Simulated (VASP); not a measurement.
OSZICAR of a VASP run on AlB₂ (atoms displaced from the space group 191 structure):

### OSZICAR
```
       N       E                     dE             d eps       ncg     rms          rms(c)
DAV:   1    -0.441395927047E+00   -0.44140E+00   -0.33542E+03 46048   0.687E+02
DAV:   2    -0.185893827559E+02   -0.18148E+02   -0.17208E+02 58544   0.102E+02
DAV:   3    -0.187732389664E+02   -0.18386E+00   -0.18189E+00 54152   0.121E+01
DAV:   4    -0.187736747604E+02   -0.43579E-03   -0.43565E-03 65136   0.490E-01
DAV:   5    -0.187736751555E+02   -0.39503E-06   -0.39588E-06 55896   0.869E-03    0.566E+00
DAV:   6    -0.173551613467E+02    0.14185E+01   -0.31015E+00 48840   0.105E+01    0.263E+00
DAV:   7    -0.171527785288E+02    0.20238E+00   -0.99496E-01 57792   0.595E+00    0.912E-01
DAV:   8    -0.171501340196E+02    0.26445E-02   -0.14581E-02 45336   0.129E+00    0.188E-01
DAV:   9    -0.171499860807E+02    0.14794E-03   -0.10967E-03 65120   0.214E-01    0.738E-02
DAV:  10    -0.171499865352E+02   -0.45445E-06   -0.27306E-05 53128   0.465E-02    0.197E-02
DAV:  11    -0.171499870999E+02   -0.56478E-06   -0.18748E-06 54208   0.128E-02
   1 F= -.17149987E+02 E0= -.17149070E+02  d E =-.183359E-02
```

### Question
Which electronic solver shows in the log?

### Answer
It is blocked Davidson (ALGO = Normal, or the opening steps of other solvers). The INCAR had ALGO = Normal.

### Question
Can the final energy be trusted as converged?

### Answer
The calculation finished and met its thresholds. It stopped with EDIFF = 1E-6, NELM = 100 (PBE GGA, plane waves, VASP's PBE PAW potentials (set 64)).

The structure comes from a computed database's AlB2 entry; how it stands against other phases isn't given here. The cell was not relaxed at this level, atoms are displaced from their ideal sites. The electron count is odd and the run is not spin-polarised, which forces a metal.
